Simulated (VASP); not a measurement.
# CuS2Cl2 (Cmmm) in VASP: single point with r2SCAN

Aim: the single point of CuS2Cl2 with r2SCAN.

Program: VASP 6.6.1. These are calculated values, not measurements. Logs are shortened: lines on timing, memory, paths and dates and some standing lists are left out, and cuts for length are marked.

## 1. Starting point

Symmetry: Cmmm, No. 65, orthorhombic system. Conventional cell: a = 8.559 Å, b = 8.675 Å, c = 4.144 Å, α = 90.00°, β = 90.00°, γ = 90.00°. Cu (site symmetry mmm) is surrounded by 2 S at 2.17 Å. S (site symmetry m2m) has 1 Cu at 2.17 Å as nearest neighbours. Around Cl (site symmetry 2mm) lie 2 Cu at 2.83 Å.

The cell was built by a generator and needn't be a form met in nature.

## 2. Single point, r2SCAN

POSCAR reads:

```
CuS2Cl2
1.0
   -4.1437548400      0.0000000000      0.0000000000
    0.0000000000     -4.3374705100      4.2795128400
    0.0000000000      4.3374705100      4.2795128400
Cu S Cl
1 2 2
Direct
    0.0000000000      0.0000000000      0.0000000000
    0.0000000000      0.7500000000      0.2500000000
    0.0000000000      0.2500000000      0.7500000000
    0.5000000000      0.2260000000      0.2260000000
    0.5000000000      0.7740000000      0.7740000000
```

INCAR.step1 reads:

```
SYSTEM = CuS2Cl2
PREC     = Accurate       ! precision mode
ENCUT    = 520            ! plane-wave cutoff, eV
ISMEAR   = -5             ! smearing method
SIGMA    = 0.1            ! smearing width, eV
LREAL    = .False.        ! projectors in reciprocal space
LASPH    = .True.         ! aspherical terms in the spheres
NELM     = 80             ! most SCF steps
LMAXMIX  = 4              ! l up to which the mixer works
NBANDS   = 26             ! bands
GGA      = PE             ! functional
ALGO     = Normal         ! electronic algorithm
EDIFF    = 1E-4           ! SCF threshold, eV
LWAVE    = .True.         ! write WAVECAR
LCHARG   = .False.        ! write CHGCAR
```

INCAR.step2 reads:

```
SYSTEM = CuS2Cl2
PREC     = Accurate       ! precision mode
ENCUT    = 520            ! plane-wave cutoff, eV
EDIFF    = 1E-6           ! SCF threshold, eV
ISMEAR   = -1             ! smearing method
SIGMA    = 0.1            ! smearing width, eV
LREAL    = .False.        ! projectors in reciprocal space
LASPH    = .True.         ! aspherical terms in the spheres
NELM     = 80             ! most SCF steps
ALGO     = Normal         ! electronic algorithm
ISIF     = 2              ! what is computed and relaxed
LWAVE    = .False.        ! write WAVECAR
LCHARG   = .False.        ! write CHGCAR
LMAXMIX  = 4              ! l up to which the mixer works
METAGGA  = R2SCAN         ! meta-GGA
LMIXTAU  = .True.       
LORBIT   = 10             ! projections on sites
NBANDS   = 26             ! bands
ISTART   = 1
```

KPOINTS reads:

```
Automatic mesh
0
Gamma
  8 6 6
  0 0 0
```

Potentials or basis: VASP PAW PBE potentials, release 64 (Cu, S, Cl).

The run is started by

```bash
> cat potpaw_PBE.64/Cu/POTCAR potpaw_PBE.64/S/POTCAR potpaw_PBE.64/Cl/POTCAR > POTCAR
> cp INCAR.step1 INCAR
> mpirun -np 1 vasp_std > vasp.out
> cp INCAR.step2 INCAR
> mpirun -np 1 vasp_std > vasp.out
```

OUTCAR:

```text
SYSTEM = CuS2Cl2
   PREC = Accurate
   ENCUT = 520
   EDIFF = 1E-6
   ISMEAR = -1
   LREAL = .False.
   LASPH = .True.
   NELM = 80
   ISIF = 2
   METAGGA = R2SCAN
   LORBIT = 10
   ISTART = 1

 ion  position               nearest neighbor table
   1  0.000  0.000  0.000-   2 2.17   3 2.17
   2  0.000  0.750  0.250-   1 2.17
   3  0.000  0.250  0.750-   1 2.17
   4  0.500  0.226  0.226-
   5  0.500  0.774  0.774-

  LATTYP: Found a base centered orthorhombic cell.
 ALAT       =     8.5590256800
 B/A-ratio  =     1.0135430532
 C/A-ratio  =     0.4841386152

  Lattice vectors:

 A1 = (   0.0000000000,  -4.3374705100,   4.2795128400)
 A2 = (   0.0000000000,   4.3374705100,   4.2795128400)
 A3 = (  -4.1437548400,   0.0000000000,   0.0000000000)

Analysis of symmetry for initial positions (statically):
=====================================================================
 Subroutine PRICEL returns:
 Original cell was already a primitive cell.

 Routine SETGRP: Setting up the symmetry group for a
 base centered orthorhombic supercell.

 Subroutine GETGRP returns: Found  8 space group operations
 (whereof  8 operations were pure point group operations)
 out of a pool of  8 trial point group operations.

The static configuration has the point symmetry D_2h.

Analysis of symmetry for dynamics (positions and initial velocities):
=====================================================================
 Subroutine PRICEL returns:
 Original cell was already a primitive cell.

 Routine SETGRP: Setting up the symmetry group for a
 base centered orthorhombic supercell.

 Subroutine GETGRP returns: Found  8 space group operations
 (whereof  8 operations were pure point group operations)
 out of a pool of  8 trial point group operations.

The dynamic configuration has the point symmetry D_2h.

 Subroutine INISYM returns: Found  8 space group operations
 (whereof  8 operations are pure point group operations),
 and found     1 'primitive' translations

----------------------------------------------------------------------------------------

                                     Primitive cell

  volume of cell :     153.8349

  direct lattice vectors                    reciprocal lattice vectors
    -4.143754840  0.000000000  0.000000000    -0.241327018  0.000000000  0.000000000
     0.000000000 -4.337470510  4.279512840     0.000000000 -0.115274559  0.116835728
[... 103 lines left out ...]
   NUPDOWN=      -1.0000    fix difference up-down
   EMIN   =  10.00;   EMAX   =-10.00  energy-range for DOS
   EFERMI =   0.00;   METHOD = LEGACY
   ISMEAR =    -1;   SIGMA  =   0.10  broadening in eV -4-tet -1-fermi 0-gaus
   EFERMI_NEDOS =   21; number of points for ismear=-14 and -15
   IALGO  =     38    algorithm
   IMIX   =      4    mixing-type and parameters
     AMIX     =   0.40;   BMIX     =  1.00
     AMIX_MAG =   1.60;   BMIX_MAG =  1.00
  volume/ion in A,a.u.               =      30.77       207.63
  Fermi-wavevector in a.u.,A,eV,Ry     =   1.018100  1.923930 14.102814  1.036528
  Thomas-Fermi vector in A             =   2.151538
   LORBIT       =     10    0 simple, 1 ext, 2 COOP (PROOUT), +10 PAW based schemes
   METAGGA = R2SCAN    functional components
   LHFCALC =     F    Hartree Fock is set to
   AEXX    =    0.0000 exact exchange contribution
   IVDW    =     0    specifies the selected vdW correction
   LEPSILON=     F    determine dielectric tensor
   LRPA    =     F    only Hartree local field effects (RPA)
 non-spin polarized calculation
  energy-cutoff  :      520.00
  volume of cell :      153.83
 maximum number of plane-waves:      4164
 NGX is ok and might be reduce to    32

 number of electron      36.9999974 magnetization

 Free energy of the ion-electron system (eV)
  ---------------------------------------------------
  ext. energy  EPLUGINS =         0.00000000
  ---------------------------------------------------
  free energy    TOTEN  =       -34.83817931 eV

  energy without entropy =      -34.44751467  energy(sigma->0) =      -34.64284699

 E-fermi :  -1.1456     XC(G=0):  -8.0774

 val. band max:       -1.1499048781   @ k =   0.2500   0.0000   0.0000
 cond. band min:      -1.1433509940   @ k =   0.2500  -0.3333   0.3333
 fundamental gap:      0.0065538841
 Fermi energy:        -1.1456311859

 k-point     1 :       0.0000    0.0000    0.0000
  band No.  band energies     occupation
      1     -15.2349      2.00000
      2     -15.0194      2.00000
      3     -12.9765      2.00000
      4     -12.7319      2.00000
      5      -5.2182      2.00000
      6      -4.4927      2.00000
[... 685 lines left out ...]
     25       8.3357      0.00000
     26       9.0473      0.00000

 [... further k-points ...]

------------------------ aborting loop because EDIFF is reached ----------------------------------------

  FORCE on cell =-STRESS in cart. coord.  units (eV):
  Direction    XX          YY          ZZ          XY          YZ          ZX
  --------------------------------------------------------------------------------------
  -------------------------------------------------------------------------------------
  Total       -6.6958463     -4.8565719     -5.6863962      0.0000000      0.0000000      0.0000000
  in kB      -69.7366594    -50.5807764    -59.2233244      0.0000000      0.0000000      0.0000000
  external PRESSURE =     -59.8469201 kB  Pullay stress =       0.0000000 kB

 VOLUME and BASIS-vectors are now :
 -----------------------------------------------------------------------------
  energy-cutoff  :      520.00
  volume of cell :      153.83
      direct lattice vectors                 reciprocal lattice vectors
    -4.143754840  0.000000000  0.000000000    -0.241327018  0.000000000  0.000000000
     0.000000000 -4.337470510  4.279512840     0.000000000 -0.115274559  0.116835728
     0.000000000  4.337470510  4.279512840     0.000000000  0.115274559  0.116835728

 POSITION                                       TOTAL-FORCE (eV/Angst)
 -----------------------------------------------------------------------------------
      0.00000      0.00000      0.00000         0.000000      0.000000      0.000000
      0.00000     -2.16874      4.27951         0.000000     -0.639767      0.000000
      0.00000      2.16874      4.27951        -0.000000      0.639767      0.000000
     -2.07188      0.00000      1.93434         0.000000      0.000000     -0.784096
     -2.07188      0.00000      6.62469         0.000000      0.000000      0.784096
 -----------------------------------------------------------------------------------
    total drift:                               -0.000000     -0.000000      0.000000

  FREE ENERGIE OF THE ION-ELECTRON SYSTEM (eV)
  ---------------------------------------------------
  free  energy   TOTEN  =       -34.8381793100 eV

  energy  without entropy=      -34.4475146721  energy(sigma->0) =      -34.64284699

 total charge

# of ion       s       p       d       tot
------------------------------------------
    1        0.358   0.367   9.059   9.784
    2        1.386   2.126   0.000   3.512
    3        1.386   2.126   0.000   3.512
    4        1.624   3.383   0.000   5.006
    5        1.624   3.383   0.000   5.006
--------------------------------------------------
tot          6.378  11.383   9.059  26.821
```

OUTCAR.step1:

```text
SYSTEM = CuS2Cl2
   PREC = Accurate
   ENCUT = 520
   ISMEAR = -5
   LREAL = .False.
   LASPH = .True.
[... 934 lines left out ...]
      0.00000      2.16874      4.27951         0.000000      0.520750      0.000000
     -2.07188      0.00000      1.93434         0.000000     -0.000000     -0.671794
     -2.07188      0.00000      6.62469         0.000000     -0.000000      0.671794
 -----------------------------------------------------------------------------------
    total drift:                               -0.000000     -0.000000      0.000000

  FREE ENERGIE OF THE ION-ELECTRON SYSTEM (eV)
  ---------------------------------------------------
  free  energy   TOTEN  =       -11.4424478799 eV

  energy  without entropy=      -11.4424478799  energy(sigma->0) =      -11.44244788
```

Run time: 11 min. Hardware: 1 thread of Intel Xeon Platinum 8559C (Emerald Rapids), shared host; peak memory 0.43 GiB.

Results:

```
Free energy                                           : -34.8382 eV
Pressure                                              : -6.0 GPa
Largest force                                         : 0.784 eV/Å
Band gap on the k mesh                                : none (metal or under the smearing width)
Valence electrons inside the program's atomic spheres : Cu 9.78; S 3.51; Cl 5.01
```

Forces on the atoms (eV/Å):
```
Cu   0.000  0.000  0.000
S    0.000 -0.640  0.000
S    0.000  0.640  0.000
Cl   0.000  0.000 -0.784
Cl   0.000  0.000  0.784
```

Stress tensor (GPa, compression positive):
```
-6.97  0.00  0.00
 0.00 -5.06  0.00
 0.00  0.00 -5.92
```

Levels at points of the mesh, in eV from the Fermi level:
| k point | band 15 | band 16 | band 17 | band 18 | band 19 | band 20 | band 21 | band 22 | band 23 | band 24 |
| --- | --- | --- | --- | --- | --- | --- | --- | --- | --- | --- |
| (0.00, 0.00, 0.00) | -0.63 | -0.34 | 0.12 | 0.18 | 0.30 | 0.30 | 0.43 | 5.65 | 6.81 | 7.84 |
| (0.50, 0.00, 0.00) | -1.02 | -0.99 | -0.70 | -0.42 | -0.41 | -0.23 | -0.22 | 7.22 | 8.67 | 9.21 |
| (0.00, 0.50, 0.00) | -1.19 | -0.70 | -0.17 | -0.11 | 0.02 | 0.28 | 0.45 | 6.91 | 7.39 | 8.94 |
| (0.50, 0.50, 0.00) | -1.33 | -0.88 | -0.34 | -0.26 | -0.16 | 0.03 | 0.41 | 7.32 | 8.15 | 8.79 |
| (0.00, 0.50, 0.50) | -1.07 | -0.96 | -0.67 | -0.39 | -0.15 | 0.15 | 0.22 | 7.05 | 8.27 | 9.54 |
| (0.50, 0.50, 0.50) | -0.93 | -0.67 | -0.10 | -0.03 | 0.23 | 0.24 | 0.48 | 6.30 | 7.10 | 8.61 |

Caveat: the PAW data sets were made with another functional, which shifts forces and pressure a little; an odd number of electrons without spin polarisation forces a metal; a magnetic or distorted state may lie lower; the run has no spin polarisation; semilocal functionals often make such compounds metallic where correlation or magnetic order opens a gap, which also shifts bond lengths. With open d or f shells a metallic result of r2SCAN can be an artefact of self-interaction; +U or a hybrid may open a gap.
